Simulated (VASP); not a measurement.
Here is the system:

```
NiSi64
1.0
   10.93707     0.00000     0.00000
    0.00000    10.93707     0.00000
    0.00000     0.00000    10.93707
Si Ni
64 1
Direct
  0.50000   0.00000   0.00000
  0.62500   0.12500   0.12500
  0.75000   0.25000   0.00000
  0.87500   0.37500   0.12500
  0.75000   0.00000   0.25000
  0.87500   0.12500   0.37500
  0.00000   0.00000   0.00000
  0.12500   0.12500   0.12500
  0.25000   0.25000   0.00000
  0.37397   0.37349   0.12512
  0.50000   0.50000   0.00000
  0.62500   0.62500   0.12500
  0.75000   0.75000   0.00000
  0.87500   0.87500   0.12500
  0.25000   0.00000   0.25000
  0.37110   0.12069   0.37180
  0.49776   0.24604   0.25393
  0.62543   0.37930   0.37866
  0.75000   0.50000   0.25000
  0.87500   0.62500   0.37500
  0.50000   0.00000   0.50000
  0.62500   0.12500   0.62500
  0.75000   0.25000   0.50000
  0.87500   0.37500   0.62500
  0.75000   0.00000   0.75000
  0.87500   0.12500   0.87500
  0.00000   0.50000   0.00000
  0.12500   0.62500   0.12500
  0.25000   0.75000   0.00000
  0.37500   0.87500   0.12500
  0.00000   0.25000   0.25000
  0.12608   0.37284   0.37661
  0.24714   0.50206   0.25108
  0.37597   0.62676   0.37537
  0.50000   0.75000   0.25000
  0.62500   0.87500   0.37500
  0.00000   0.00000   0.50000
  0.12500   0.12500   0.62500
  0.25366   0.24926   0.50048
  0.37612   0.37931   0.62652
  0.49951   0.49746   0.50355
  0.62500   0.62500   0.62500
  0.75000   0.75000   0.50000
  0.87500   0.87500   0.62500
  0.25000   0.00000   0.75000
  0.37500   0.12500   0.87500
  0.50000   0.25000   0.75000
  0.62500   0.37500   0.87500
  0.75000   0.50000   0.75000
  0.87500   0.62500   0.87500
  0.00000   0.75000   0.25000
  0.12500   0.87500   0.37500
  0.00000   0.50000   0.50000
  0.12500   0.62500   0.62500
  0.25000   0.75000   0.50000
  0.37500   0.87500   0.62500
  0.00000   0.25000   0.75000
  0.12500   0.37500   0.87500
  0.25000   0.50000   0.75000
  0.37500   0.62500   0.87500
  0.50000   0.75000   0.75000
  0.62500   0.87500   0.87500
  0.00000   0.75000   0.75000
  0.12500   0.87500   0.87500
  0.37613   0.37755   0.37540
```
Cell charge +2.
Starting moments (μB, 3.0 on Ni and 0.0 on every Si; listed here in part, in the order of the record's atoms Si Si Si Si Si Si Si Si Si Si Si Si Si Si Si Si Si Si Si Si Si Si Si Si Si Si Si Si Si Si Si Si Si Si Si Si Si Si Si Si Si Si Si Si Si Si Si Si Si Si Si Si Si Si Si Si Si Si Si Si): 0.0 0.0 0.0 0.0 0.0 0.0 0.0 0.0 0.0 0.0 0.0 0.0 0.0 0.0 0.0 0.0 0.0 0.0 0.0 0.0 0.0 0.0 0.0 0.0 0.0 0.0 0.0 0.0 0.0 0.0 0.0 0.0 0.0 0.0 0.0 0.0 0.0 0.0 0.0 0.0 0.0 0.0 0.0 0.0 0.0 0.0 0.0 0.0 0.0 0.0 0.0 0.0 0.0 0.0 0.0 0.0 0.0 0.0 0.0 0.0.

The numbers are results of PBE GGA, VASP's PBE PAW potentials (set 64) (plane waves; VASP), not measurements. Run with PREC = Normal, LREAL = Auto, ISYM = 0, NELECT = 264.0, EDIFF = 1E-5, 400 eV cut-off, 1×1×1 Γ-centred mesh, Gaussian smearing of 0.050 eV, potentials Si Ni.

The cell is charged, with a uniform compensating background. The supercell is sampled at Γ alone, which is coarse: total energies, pressure and levels can be off, energies of defects by several tenths of an eV.

Q: The ions are relaxed. Which structure does the run end with?

A: 
```
NiSi64
1.0
   10.93707     0.00000     0.00000
    0.00000    10.93707     0.00000
    0.00000     0.00000    10.93707
Si Ni
64 1
Direct
  0.50043   0.99977   0.00210
  0.62577   0.13025   0.12404
  0.75138   0.25166   0.99862
  0.87560   0.37558   0.12577
  0.74782   0.99988   0.24921
  0.87404   0.12218   0.37594
  0.99854   0.99780   0.00069
  0.12183   0.12234   0.12879
  0.24791   0.24233   0.00271
  0.37029   0.37669   0.11944
  0.49955   0.49913   0.99935
  0.62310   0.62352   0.12729
  0.74888   0.74570   0.00150
  0.87211   0.87513   0.12451
  0.24841   0.99607   0.25158
  0.37361   0.12183   0.37622
  0.49796   0.24426   0.25180
  0.63074   0.37655   0.38012
  0.75092   0.49883   0.25068
  0.87549   0.62490   0.37538
  0.49853   0.99656   0.50163
  0.62155   0.12248   0.62861
  0.74779   0.24233   0.50250
  0.87169   0.37432   0.62456
  0.74939   0.99761   0.75190
  0.87488   0.12484   0.87525
  0.00133   0.49892   0.00208
  0.12416   0.63172   0.12452
  0.25166   0.75045   0.99882
  0.37491   0.87626   0.12544
  0.99705   0.24757   0.25177
  0.12197   0.37367   0.37586
  0.24075   0.49709   0.24619
  0.37545   0.62809   0.37475
  0.49982   0.75044   0.25041
  0.62475   0.87658   0.37521
  0.00109   0.99853   0.50246
  0.12434   0.12813   0.62544
  0.25094   0.24973   0.49930
  0.37455   0.37378   0.62817
  0.50409   0.49733   0.50935
  0.62557   0.63221   0.62593
  0.75132   0.75076   0.49843
  0.87505   0.87540   0.62636
  0.24725   0.99866   0.74885
  0.37396   0.12227   0.87580
  0.49849   0.24781   0.75326
  0.62446   0.37605   0.87457
  0.74795   0.49941   0.74873
  0.87446   0.62385   0.87582
  0.99814   0.75140   0.25187
  0.12536   0.87331   0.37811
  0.99779   0.49736   0.50096
  0.12218   0.62134   0.62826
  0.24780   0.74257   0.50258
  0.37206   0.87372   0.62483
  0.99881   0.24993   0.75132
  0.12583   0.37396   0.87860
  0.24930   0.49714   0.75246
  0.37487   0.62489   0.87458
  0.49821   0.75161   0.75201
  0.62560   0.87501   0.87841
  0.99877   0.74824   0.75159
  0.12402   0.87532   0.87523
  0.43052   0.43169   0.32001
```
Cell charge +2. The cell ends with 0.00 μB, on the first 30 sites 0.00 0.00 0.00 0.00 0.00 0.00 0.00 0.00 0.00 0.00 0.00 0.00 0.00 0.00 0.00 0.00 0.00 0.00 0.00 0.00 0.00 0.00 0.00 0.00 0.00 0.00 0.00 0.00 0.00 0.00 μB.

Q: How much energy does the relaxation gain?

A: The energy (σ→0) changes by -8.1 meV/atom, in 43 ionic steps. The first 25 are shown:

```tsv
step	E(σ→0) (eV)	max force (eV/Å)	pressure (GPa)	volume (Å³)
1	-356.8284	1.027	-1.57	1308.29
2	-356.9584	0.315	-1.65	1308.29
3	-356.9603	0.347	-1.65	1308.29
4	-356.9851	0.167	-1.65	1308.29
5	-356.9955	0.193	-1.65	1308.29
6	-357.0135	0.192	-1.66	1308.29
7	-357.0289	0.227	-1.68	1308.29
8	-357.0445	0.226	-1.66	1308.29
9	-357.0530	0.211	-1.67	1308.29
10	-357.0691	0.220	-1.67	1308.29
11	-357.0739	0.209	-1.65	1308.29
12	-357.0872	0.231	-1.66	1308.29
13	-357.0980	0.270	-1.64	1308.29
14	-357.1106	0.281	-1.62	1308.29
15	-357.1264	0.319	-1.60	1308.29
16	-357.1320	0.487	-1.56	1308.29
17	-357.1341	0.414	-1.57	1308.29
18	-357.1458	0.463	-1.57	1308.29
19	-357.1722	0.504	-1.53	1308.29
20	-357.1625	0.536	-1.46	1308.29
21	-357.1792	0.513	-1.51	1308.29
22	-357.2071	0.461	-1.50	1308.29
23	-357.2269	0.273	-1.48	1308.29
24	-357.2278	0.296	-1.48	1308.29
25	-357.2609	0.212	-1.47	1308.29
```

The cell is a supercell with a defect, built from Si (diamond): Ni_i, charge +2.
